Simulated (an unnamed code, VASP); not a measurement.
# Ta3AsAu2O13, level by level in two programs

```
CELL_PARAMETERS angstrom
5.24237 3.02668 4.14273
-5.24237 3.02668 4.14273
0.00000 -6.05337 4.14273
ATOMIC_POSITIONS crystal
Ta 0.23108 0.57229 0.23108
Ta 0.23108 0.23108 0.57229
Ta 0.57229 0.23108 0.23108
As 0.55878 0.55878 0.55878
Au 0.96559 0.96559 0.96559
Au 0.75105 0.75105 0.75105
O 0.40884 0.66762 0.40884
O 0.40884 0.40884 0.66762
O 0.66762 0.40884 0.40884
O 0.49726 0.01313 0.36024
O 0.36024 0.49726 0.01313
O 0.01313 0.36024 0.49726
O 0.36024 0.01313 0.49726
O 0.01313 0.49726 0.36024
O 0.49726 0.36024 0.01313
O 0.10963 0.74806 0.10963
O 0.10963 0.10963 0.74806
O 0.74806 0.10963 0.10963
O 0.30840 0.30840 0.30840
```

The cell was built by a generator and needn't be a form met in nature.

Single points on this cell with VASP 6.6.1 and the unnamed code. Each row is one pair of runs. Alike in all rows: spin: off; k mesh: 4 × 4 × 4; smearing: fermi-dirac, width 0.05 eV; VASP's potentials, cutoff: VASP PAW PBE potentials, release 64 (Ta_pv, As, Au, O), 520 eV.

| level | unnamed code's potentials, cutoff | gap on the k mesh at the Fermi level (eV), VASP | gap on the k mesh at the Fermi level (eV), the unnamed code | least direct gap on the mesh (eV), VASP | least direct gap on the mesh (eV), the unnamed code | pressure (GPa), VASP | pressure (GPa), the unnamed code |
| --- | --- | --- | --- | --- | --- | --- | --- |
| PBE | unnamed-code PAW earlier set, 900 eV | 1.06 | 1.08 | 1.09 | 1.11 | 0.6 | 0.0 |
| PBE | JTH PAW, 1380 eV | 1.06 | 1.06 | 1.09 | 1.09 | 0.6 | 0.3 |
| PBE | unnamed-code NC, 1240 eV | 1.06 | 1.06 | 1.09 | 1.10 | 0.6 | 0.1 |
| PBE | PseudoDojo standard (PBE files), 1143 eV | 1.06 | ? | 1.09 | ? | 0.6 | ? |
| PBE | SPMS NC, 1034 eV | 1.06 | 1.07 | 1.09 | 1.10 | 0.6 | -0.4 |
| PBE | unnamed-code PAW, 420 eV | 1.06 | 1.07 | 1.09 | 1.11 | 0.6 | 0.0 |

Q: Fill in what the unnamed code gave in row 4.

A: gap on the k mesh at the Fermi level (eV): 1.07; least direct gap on the mesh (eV): 1.10; pressure (GPa): -0.4.

Caveats: spin-orbit coupling is left out, which moves the levels of the heavy elements (some rows); the pressure holds a Pulay correction of +0.4 GPa for the finite cutoff (unnamed code).

Wall times: PBE single point in the unnamed code (6 runs), 10 to 41 s each on 8 threads. They ran on various Arm Neoverse and Intel Xeon processors. The hosts were shared with other jobs. The unnamed code was a development build.
